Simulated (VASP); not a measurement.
Here is the system:

```
CELL_PARAMETERS angstrom
      8.07153     0.00000     0.00000
      0.00000     8.07153     0.00000
      0.00000     0.00000     8.07153
ATOMIC_POSITIONS crystal
  Al 0.50000 0.00000 0.00000
  Al 0.75000 0.25000 0.00000
  Al 0.75000 0.00000 0.25000
  Al 0.00000 0.00000 0.00000
  Al 0.25000 0.25000 0.00000
  Al 0.50000 0.50000 0.00000
  Al 0.75000 0.75000 0.00000
  Al 0.25000 0.00000 0.25000
  Al 0.50375 0.25581 0.24794
  Al 0.74973 0.49604 0.25497
  Al 0.50000 0.00000 0.50000
  Al 0.75118 0.24432 0.50401
  Al 0.75000 0.00000 0.75000
  Al 0.00000 0.50000 0.00000
  Al 0.25000 0.75000 0.00000
  Al 0.00000 0.25000 0.25000
  Al 0.25252 0.49430 0.25222
  Al 0.49900 0.75497 0.25550
  Al 0.00000 0.00000 0.50000
  Al 0.25108 0.24792 0.49970
  Al 0.75448 0.74798 0.50235
  Al 0.25000 0.00000 0.75000
  Al 0.50120 0.25543 0.75575
  Al 0.75420 0.50525 0.75104
  Al 0.00000 0.75000 0.25000
  Al 0.00000 0.50000 0.50000
  Al 0.24982 0.74782 0.49552
  Al 0.00000 0.25000 0.75000
  Al 0.24786 0.49513 0.74654
  Al 0.50203 0.74621 0.74533
  Al 0.00000 0.75000 0.75000
  Mn 0.49930 0.50284 0.50160
```
Starting moments (μB, in the order of the record's atoms Al Al Al Al Al Al Al Al Al Al Al Al Al Al Al Al Al Al Al Al Al Al Al Al Al Al Al Al Al Al Al Mn): 0.0 0.0 0.0 0.0 0.0 0.0 0.0 0.0 0.0 0.0 0.0 0.0 0.0 0.0 0.0 0.0 0.0 0.0 0.0 0.0 0.0 0.0 0.0 0.0 0.0 0.0 0.0 0.0 0.0 0.0 0.0 3.0.

These are PBE GGA, VASP's PBE PAW potentials (set 64) (plane waves; VASP) values and carry that method's errors. Settings: PREC = Normal, LREAL = Auto, ISYM = 0, EDIFF = 1E-5, 400 eV cut-off, 3×3×3 Γ-centred mesh, first-order Methfessel-Paxton smearing of 0.10 eV, potentials Al Mn_pv.

Only Mn was given a starting moment, and other spin states were not tried in this run. Mn and the Al atoms nearest to it start slightly displaced from their lattice sites.

Problem. The ions are relaxed. Which structure does the run end with?

Solution. 
```
CELL_PARAMETERS angstrom
      8.07153     0.00000     0.00000
      0.00000     8.07153     0.00000
      0.00000     0.00000     8.07153
ATOMIC_POSITIONS crystal
  Al 0.50013 0.99995 0.00004
  Al 0.74986 0.25121 0.00062
  Al 0.74967 0.00013 0.25117
  Al 0.00026 0.99961 0.00007
  Al 0.25109 0.25069 0.00014
  Al 0.50038 0.50103 0.00063
  Al 0.74930 0.74924 0.00073
  Al 0.25114 0.99983 0.25030
  Al 0.50107 0.25341 0.25387
  Al 0.74661 0.49980 0.25489
  Al 0.50038 0.00021 0.50060
  Al 0.74685 0.25310 0.50141
  Al 0.74920 0.99915 0.75028
  Al 0.00048 0.49979 0.00072
  Al 0.25135 0.74895 0.00013
  Al 0.00015 0.25023 0.25136
  Al 0.25451 0.49935 0.25394
  Al 0.50046 0.74680 0.25489
  Al 0.00064 0.99941 0.50005
  Al 0.25463 0.25279 0.50026
  Al 0.74770 0.74686 0.50049
  Al 0.25161 0.99977 0.74939
  Al 0.50062 0.25468 0.74776
  Al 0.74785 0.50040 0.74725
  Al 0.00063 0.74881 0.25019
  Al 0.00052 0.49881 0.50001
  Al 0.25333 0.74590 0.49949
  Al 0.00056 0.24977 0.74954
  Al 0.25343 0.49944 0.74630
  Al 0.50004 0.74590 0.74553
  Al 0.00088 0.74931 0.74981
  Mn 0.50078 0.49970 0.50060
``` The cell ends with 2.97 μB, on the first 30 sites 0.01 0.00 0.00 -0.02 0.00 0.00 0.00 0.00 -0.01 -0.01 0.00 -0.01 0.00 0.01 0.00 0.00 -0.01 -0.01 0.01 -0.01 -0.01 0.00 -0.01 -0.01 0.00 0.00 -0.01 0.00 -0.01 -0.01 μB.

Problem. How much energy does the relaxation gain?

Solution. The energy (σ→0) changes by -3.4 meV/atom, in 7 ionic steps. Part of this gain comes from undoing the starting displacements around Mn, so it is not the relaxation energy from ideal fcc sites.

```csv
step,E(σ→0) (eV),max force (eV/Å),pressure (GPa),volume (Å³)
1,-125.7627,0.410,-0.55,525.86
2,-125.8132,0.306,-0.62,525.86
3,-125.8525,0.172,-0.64,525.86
4,-125.8581,0.111,-0.64,525.86
5,-125.8662,0.076,-0.65,525.86
6,-125.8701,0.051,-0.65,525.86
7,-125.8719,0.029,-0.66,525.86
```

The cell is a supercell with a defect, built from Al (fcc): Mn_Al.
